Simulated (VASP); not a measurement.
Output of a VASP run:

**OSZICAR**
```
       N       E                     dE             d eps       ncg     rms          rms(c)
DAV:   1    -0.443129867949E+02   -0.44313E+02   -0.35553E-04   462   0.142E-01    0.176E-02
DAV:   2    -0.443129504762E+02    0.36319E-04   -0.10121E-04   407   0.640E-02    0.907E-03
DAV:   3    -0.443129332632E+02    0.17213E-04   -0.35784E-05   413   0.375E-02    0.523E-03
DAV:   4    -0.443129294881E+02    0.37750E-05   -0.21135E-05   474   0.219E-02    0.216E-03
DAV:   5    -0.443129292446E+02    0.24354E-06   -0.30776E-06   387   0.872E-03
   1 F= -.44312929E+02 E0= -.44312929E+02  d E =-.698027E-11
```

OUTCAR:
```
------------------------ aborting loop because EDIFF is reached ----------------------------------------
  FORCE on cell =-STRESS in cart. coord.  units (eV):
  Direction    XX          YY          ZZ          XY          YZ          ZX
  --------------------------------------------------------------------------------------
  Total       -2.4432712     -2.4432712     -0.0781597      0.0000000      0.0000000      0.0000000
  in kB       -8.1696159     -8.1696159     -0.2613442      0.0000000      0.0000000      0.0000000
  external PRESSURE =      -5.5335254 kB  Pullay stress =       0.0000000 kB
  volume of cell :      479.16
      direct lattice vectors                 reciprocal lattice vectors
     3.891960653  0.000000000  0.000000000     0.256939905  0.000000000  0.000000000
     0.000000000  3.891960653  0.000000000     0.000000000  0.256939905  0.000000000
     0.000000000  0.000000000 31.633244504     0.000000000  0.000000000  0.031612312
 POSITION                                       TOTAL-FORCE (eV/Angst)
 -----------------------------------------------------------------------------------
      0.00000      1.94598      9.10708        -0.000000      0.000000     -0.019052
      1.94598      0.00000     11.58331        -0.000000      0.000000      0.011572
      0.00000      1.94598     14.48331        -0.000000     -0.000000      0.027572
      1.94598      0.00000     17.14993        -0.000000      0.000000     -0.027572
      0.00000      1.94598     20.04994         0.000000      0.000000     -0.011572
      1.94598      0.00000     22.52616        -0.000000     -0.000000      0.019052
      0.00000      1.94598     11.72981        -0.000000      0.000000      0.000556
      1.94598      0.00000      8.82945        -0.000000      0.000000      0.009042
      0.00000      1.94598     17.21934        -0.000000      0.000000      0.001890
      1.94598      0.00000     14.41391        -0.000000      0.000000     -0.001890
      0.00000      1.94598     22.80379        -0.000000     -0.000000     -0.009042
      1.94598      0.00000     19.90343         0.000000     -0.000000     -0.000556
 -----------------------------------------------------------------------------------
    total drift:                                0.000000      0.000000      0.000000
  FREE ENERGIE OF THE ION-ELECTRON SYSTEM (eV)
  ---------------------------------------------------
  free  energy   TOTEN  =       -44.3129292446 eV

  energy  without entropy=      -44.3129292446  energy(sigma->0) =      -44.31292924

 total charge

# of ion       s       p       d       tot
------------------------------------------
    1        0.144   0.109   0.028   0.281
    2        0.141   0.116   0.031   0.287
    3        0.140   0.116   0.032   0.288
    4        0.140   0.116   0.032   0.288
    5        0.141   0.116   0.031   0.287
    6        0.144   0.109   0.028   0.281
    7        1.435   2.500   0.012   3.947
    8        1.437   2.445   0.009   3.891
    9        1.435   2.487   0.011   3.932
   10        1.435   2.487   0.011   3.932
   11        1.437   2.445   0.009   3.891
   12        1.435   2.500   0.012   3.947
--------------------------------------------------
tot          9.461  15.546   0.244  25.251
```
(Selected blocks of OUTCAR.)

POSCAR:
```
MgSe(100) slab
1
    3.8919606526     0.0000000000     0.0000000000
    0.0000000000     3.8919606526     0.0000000000
    0.0000000000     0.0000000000    31.6332445036
Mg Se
6 6
Direct
  1.0000000000   0.5000000000   0.2878959868
  0.5000000000   1.0000000000   0.3661750939
  0.0000000000   0.5000000000   0.4578510131
  0.5000000000   0.0000000000   0.5421489869
  0.0000000000   0.5000000000   0.6338249061
  0.5000000000   0.0000000000   0.7121040132
  0.0000000000   0.5000000000   0.3708065508
  0.5000000000   0.0000000000   0.2791193729
  0.0000000000   0.5000000000   0.5443431055
  0.5000000000   0.0000000000   0.4556568945
  0.0000000000   0.5000000000   0.7208806271
  0.5000000000   0.0000000000   0.6291934492
```

Q: Write an INCAR and KPOINTS that could have produced this output.

A: This is not unique; one that fits is the input of the run itself, PBE GGA, plane waves, VASP's PBE PAW potentials (set 64).

**KPOINTS**
```
Automatic mesh
0
gamma
5 5 1
0 0 0
```

**INCAR**
```
# general
SYSTEM  = MgSe(100) slab
PREC    = Normal
ENCUT   = 400
LREAL   = F
LASPH   = T

# electronic loop
EDIFF   = 1E-6
NELM    = 100
NELMIN  = 4
ALGO    = Normal
LMAXMIX = 4

# smearing
ISMEAR  = 0
SIGMA   = 0.05

# functional
GGA     = PE

# output
LWAVE   = F
LCHARG  = F
LORBIT  = 11
LVHAR   = T

# other
LDIPOL  = T
IDIPOL  = 3
DIPOL   = 0.5 0.5 0.5
```

POTCAR, in this order: Mg Se (PBE.64 set). Program: vasp_std. Read from the step before: WAVECAR.

The cell is a thin slab with vacuum, built from MgSe (rock salt): (100) face.
